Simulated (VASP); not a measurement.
Output of a VASP run:

File OSZICAR:
```
       N       E                     dE             d eps       ncg     rms          rms(c)
DAV:   1     0.459051354236E+03    0.45905E+03   -0.21284E+04   392   0.904E+02
DAV:   2    -0.213951160431E+02   -0.48045E+03   -0.46039E+03   392   0.299E+02
DAV:   3    -0.862579034499E+02   -0.64863E+02   -0.62567E+02   512   0.107E+02
DAV:   4    -0.894507794726E+02   -0.31929E+01   -0.31576E+01   504   0.271E+01
DAV:   5    -0.895702244225E+02   -0.11944E+00   -0.11907E+00   544   0.464E+00    0.387E+01
DAV:   6    -0.105501571098E+03   -0.15931E+02   -0.23520E+02   560   0.106E+02    0.453E+01
DAV:   7    -0.824490083018E+02    0.23053E+02   -0.11045E+02   568   0.108E+02    0.153E+01
DAV:   8    -0.834049808054E+02   -0.95597E+00   -0.15443E+01   456   0.142E+01    0.756E+00
DAV:   9    -0.829202191821E+02    0.48476E+00   -0.15555E+00   552   0.982E+00    0.265E+00
DAV:  10    -0.828960589149E+02    0.24160E-01   -0.48309E-01   584   0.324E+00    0.112E+00
DAV:  11    -0.828866633235E+02    0.93956E-02   -0.61942E-02   576   0.171E+00    0.254E-01
DAV:  12    -0.828869185713E+02   -0.25525E-03   -0.39136E-03   512   0.439E-01    0.151E-01
DAV:  13    -0.828868251559E+02    0.93415E-04   -0.23321E-04   568   0.948E-02    0.745E-02
DAV:  14    -0.828867900958E+02    0.35060E-04   -0.13297E-04   576   0.630E-02    0.155E-02
DAV:  15    -0.828867905749E+02   -0.47906E-06   -0.86003E-06   416   0.170E-02
   1 F= -.82886791E+02 E0= -.82886791E+02  d E =-.342830E-07
```

### OUTCAR
```
------------------------ aborting loop because EDIFF is reached ----------------------------------------
  FORCE on cell =-STRESS in cart. coord.  units (eV):
  Direction    XX          YY          ZZ          XY          YZ          ZX
  --------------------------------------------------------------------------------------
  Total      -21.6763466    -21.6763466    -21.6763466      0.0000000      0.0000000     -0.0000000
  in kB     -213.9375845   -213.9375845   -213.9375845      0.0000000      0.0000000     -0.0000000
  external PRESSURE =    -213.9375845 kB  Pullay stress =       0.0000000 kB
  volume of cell :      162.33
      direct lattice vectors                 reciprocal lattice vectors
     5.455106000  0.000000000  0.000000000     0.183314495  0.000000000  0.000000000
     0.000000000  5.455106000  0.000000000     0.000000000  0.183314495  0.000000000
     0.000000000  0.000000000  5.455106000     0.000000000  0.000000000  0.183314495
  FREE ENERGIE OF THE ION-ELECTRON SYSTEM (eV)
  ---------------------------------------------------
  free  energy   TOTEN  =       -82.8867905749 eV

  energy  without entropy=      -82.8867905406  energy(sigma->0) =      -82.88679056
```
(Selected blocks of OUTCAR.)

**POSCAR**
```
FeS2
1
    5.4551060000     0.0000000000     0.0000000000
    0.0000000000     5.4551060000     0.0000000000
    0.0000000000     0.0000000000     5.4551060000
Fe S
4 8
Direct
  0.0000000000   0.5000000000   0.5000000000
  0.5000000000   0.5000000000   0.0000000000
  0.5000000000   0.0000000000   0.5000000000
  0.0000000000   0.0000000000   0.0000000000
  0.3853800000   0.1146200000   0.8853800000
  0.6146200000   0.8853800000   0.1146200000
  0.1146200000   0.8853800000   0.3853800000
  0.8853800000   0.1146200000   0.6146200000
  0.8853800000   0.3853800000   0.1146200000
  0.1146200000   0.6146200000   0.8853800000
  0.6146200000   0.6146200000   0.6146200000
  0.3853800000   0.3853800000   0.3853800000
```

**Question.** Write an INCAR and KPOINTS that could have produced this output.

**Answer.** Several could match; the one computed here: the input of the run itself, LDA (Ceperley-Alder, Perdew-Zunger), plane waves, VASP's LDA PAW potentials (set 64).

### INCAR
```
! general
SYSTEM =FeS2
PREC   =Accurate
ENCUT  =240
LREAL  =.FALSE.   ! projection in real space or not
LASPH  =.TRUE.

! electronic loop
EDIFF  =1E-6   ! SCF stop (eV)
NELM   =100   ! most electronic steps
ALGO   =Normal   ! blocked Davidson
LMAXMIX=4

! smearing
ISMEAR =-1   ! Fermi-Dirac
SIGMA  =0.02

! ions
ISIF   =2   ! forces and stress, cell fixed

! output
LWAVE  =.FALSE.
LCHARG =.FALSE.
```

**KPOINTS**
```
Regular mesh
0
Gamma
 2 2 2
0 0 0
```

POTCAR, in this order: Fe S (LDA.64 set). Program: vasp_std.

At this cut-off the stress carries a Pulay error, which pulls relaxed volumes low.

The structure comes from a computed database's FeS2 entry; how it stands against other phases isn't given here. The cell was not relaxed at this level. The k-mesh is coarse (spacing up to 0.58 per Å, 2π included), so the numbers may not be converged in it. The run is one of a series of settings (ENCUT = 240, GGA removed, KPOINTS 2×2×2 Γ-centred mesh, POTCAR Fe S (LDA.64 set) against the base run), some of them coarse on purpose. The run is not spin-polarised, so no magnetic state was tried.
